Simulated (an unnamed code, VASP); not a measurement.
**AgPt6 in VASP and in the unnamed code**

```
CELL_PARAMETERS angstrom
2.77469 0.00000 0.00000
1.38734 2.40295 0.00000
0.00000 0.00000 30.59313
ATOMIC_POSITIONS crystal
Pt 0.00000 0.00000 0.26981
Pt 0.33333 0.33333 0.34654
Pt 0.66667 0.66667 0.42231
Pt 0.00000 0.00000 0.49838
Pt 0.33333 0.33333 0.57537
Pt 0.00000 0.00000 0.73294
Ag 0.66667 0.66667 0.65464
```

Alike in both runs: functional PBE; k mesh 18 × 18 × 1; occupations gaussian, width 0.1 eV; no spin polarisation.

The unnamed code relaxed the structure, and its values are those at the end. VASP's run is a single point on that final structure, the one shown.

```csv
,VASP,unnamed code
version,VASP 6.6.1,unnamed code
potentials or method,"VASP PAW PBE potentials, release 64 (Pt, Ag)","scalar-relativistic, plane waves, PAW"
plane-wave cutoff (eV),520,420
valence electrons in the cell,71,127
```

```csv
,VASP,unnamed code,unnamed code less VASP
gap on the k mesh at the Fermi level (eV),none,none,-
rms of the force components (eV/Å),0.006,0.001,-0.0053
```

A gap of «none» marks a metal or a gap that the smearing closes. The two sets of potentials don't hold the same shells in valence. The unnamed code warned: «xc_potential_rough_in_thin_density».

The runs have no spin-orbit coupling, so splittings on Pt are missing.

Cost of the runs:

- unnamed code: 82 s of wall time on 4 threads of an Arm Neoverse V1, started by `dft run input.yaml --threads 4 --pin off --max-ram 8192MiB --backend cpu --events-out ev --progress --plain --runs-dir out`.

Each time is that of a single run on a host shared with other jobs, which can slow it. The unnamed code's time covers its whole relaxation, of 5 steps. The unnamed code was a development build. These times show the scale of the cost.
